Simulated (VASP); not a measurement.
Output of a VASP run:

File OSZICAR:
```
       N       E                     dE             d eps       ncg     rms          rms(c)
DAV:   1     0.861948314972E+02    0.86195E+02   -0.85941E+03   576   0.997E+02
DAV:   2    -0.242312777043E+01   -0.88618E+02   -0.86452E+02   692   0.223E+02
DAV:   3    -0.582679714179E+01   -0.34037E+01   -0.33985E+01   632   0.399E+01
DAV:   4    -0.584354955183E+01   -0.16752E-01   -0.16752E-01   650   0.352E+00
DAV:   5    -0.584370331310E+01   -0.15376E-03   -0.15376E-03   662   0.325E-01    0.259E+00
DAV:   6    -0.557316517361E+01    0.27054E+00   -0.46910E-01   628   0.370E+00    0.151E+00
DAV:   7    -0.554408527018E+01    0.29080E-01   -0.15288E-01   572   0.186E+00    0.839E-01
DAV:   8    -0.554483300871E+01   -0.74774E-03   -0.18829E-02   602   0.987E-01    0.137E-01
DAV:   9    -0.554463315522E+01    0.19985E-03   -0.16257E-03   646   0.227E-01    0.808E-02
DAV:  10    -0.554479156953E+01   -0.15841E-03   -0.36860E-04   578   0.108E-01    0.229E-02
DAV:  11    -0.554478738872E+01    0.41808E-05   -0.41957E-05   614   0.463E-02    0.528E-03
DAV:  12    -0.554478821647E+01   -0.82775E-06   -0.33394E-06   564   0.117E-02
   1 F= -.55447882E+01 E0= -.55447882E+01  d E =-.554479E+01
       N       E                     dE             d eps       ncg     rms          rms(c)
DAV:   1    -0.554583650114E+01   -0.10491E-02   -0.19229E-02   560   0.115E+00    0.181E-01
DAV:   2    -0.554497794396E+01    0.85856E-03   -0.17199E-03   572   0.319E-01    0.580E-02
DAV:   3    -0.554484822187E+01    0.12972E-03   -0.47665E-04   560   0.173E-01    0.422E-02
DAV:   4    -0.554484183139E+01    0.63905E-05   -0.11075E-05   566   0.233E-02    0.380E-03
DAV:   5    -0.554484149825E+01    0.33314E-06   -0.27668E-06   330   0.128E-02
   2 F= -.55448415E+01 E0= -.55448415E+01  d E =-.532818E-04
```

File OUTCAR:
```
------------------------ aborting loop because EDIFF is reached ----------------------------------------
  FORCE on cell =-STRESS in cart. coord.  units (eV):
  Direction    XX          YY          ZZ          XY          YZ          ZX
  --------------------------------------------------------------------------------------
  Total        0.0093306      0.0093306      0.0093306      0.0000000      0.0000000     -0.0000000
  in kB        0.2257509      0.2257509      0.2257509      0.0000000      0.0000000     -0.0000000
  external PRESSURE =       0.2257509 kB  Pullay stress =       0.0000000 kB
  volume of cell :       66.22
      direct lattice vectors                 reciprocal lattice vectors
     4.045727865 -0.000000000 -0.000000000     0.247174312 -0.000000000  0.000000000
     0.000000000  4.045727865  0.000000000     0.000000000  0.247174312  0.000000000
    -0.000000000  0.000000000  4.045727865     0.000000000 -0.000000000  0.247174312
  FREE ENERGIE OF THE ION-ELECTRON SYSTEM (eV)
  ---------------------------------------------------
  free  energy   TOTEN  =        -5.5448414982 eV

  energy  without entropy=       -5.5448414982  energy(sigma->0) =       -5.54484150

 reached required accuracy - stopping structural energy minimisation
```
(Selected blocks of OUTCAR.)

File POSCAR:
```
TlBr
1
    4.0426094948     0.0000000000    -0.0000000000
    0.0000000000     4.0426094948     0.0000000000
   -0.0000000000     0.0000000000     4.0426094948
Tl Br
1 1
Direct
  0.0000000000   0.0000000000   0.0000000000
  0.5000000000   0.5000000000   0.5000000000
```

### Question
Reconstruct the remaining input files.

### Answer
One answer among several that fit: the input of the run itself, PBE GGA, plane waves, VASP's PBE PAW potentials (set 64).

KPOINTS:
```
Automatic mesh
0
Gamma
6 6 6
0 0 0
```

INCAR:
```
ALGO  =  Normal
EDIFF  =  1E-6
EDIFFG  =  -0.01
ENCUT  =  400
GGA  =  PE
IBRION  =  2
ISIF  =  3
ISMEAR  =  0
LASPH  =  .True.
LCHARG  =  .False.
LMAXMIX  =  4
LREAL  =  .False.
LWAVE  =  .False.
NELM  =  100
NSW  =  60
PREC  =  Accurate
SIGMA  =  0.05
SYSTEM  =  TlBr
```

POTCAR, in this order: Tl_d Br (PBE.64 set). Program: vasp_std.

The compound is TlBr in the CsCl type structure. This run relaxes it. Symmetry was kept, so distortions that lower it aren't found. The start is the result of an earlier pass.
